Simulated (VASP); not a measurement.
MoSeS: single point with PBEsol+D3(BJ)

Slab: MoSeS, a slab with vacuum.

```
Se Mo S
1.0
     3.14962    0.00000    0.00000
    -1.57481    2.72765    0.00000
     0.00000    0.00000   24.54000
Se Mo S
1 1 1
Direct
  0.00000 0.00000 0.55691
  0.33333 0.66667 0.62656
  0.00000 0.00000 0.68934
```

The cell was built by a generator and needn't be a form met in nature.

```json
{
 "Program": "VASP 6.6.1",
 "Task": "single point",
 "Functional": "PBEsol",
 "Dispersion": "D3(BJ)",
 "Potentials or basis": "VASP PAW PBE potentials, release 64 (Se, Mo_sv, S)",
 "Cutoff": "520 eV",
 "k mesh": "12 × 12 × 1",
 "Occupations": "gaussian, width 0.04 eV",
 "Spin": "no spin polarisation",
 "Dipole correction": "yes",
 "Further INCAR settings": "ALGO = Normal; EDIFF = 1e-06; NBANDS = 20"
}
```

| Property | Result |
| --- | --- |
| Largest force | 0.132 eV/Å |
| Band gap on the k mesh | 1.69 eV, indirect (least direct gap 1.90 eV) |
| Dispersion energy per atom | -0.275 eV |
| Ionisation potential of the upper face | 5.96 eV |

Forces on the atoms (eV/Å):
```
Se   0.000  0.000 -0.132
Mo   0.000  0.000  0.125
S    0.000  0.000  0.007
```

Levels at points of the mesh, in eV from the valence-band top:
```csv
k point,band 11,band 12,band 13,band 14,band 15,band 16
"(0.00, 0.00, 0.00)",-1.05,-1.05,-0.28,3.07,3.07,3.48
"(0.50, 0.00, 0.00)",-2.08,-0.70,-0.53,2.43,2.75,3.85
```

It took 63 s on 1 thread of Intel(R) Xeon(R) Platinum 8488C (Sapphire Rapids) (shared host), peak memory 0.37 GiB.

Caveat: the PAW data sets were made with another functional, which shifts forces and pressure a little. A hybrid or GW would open this gap; PBEsol tends to underestimate it.
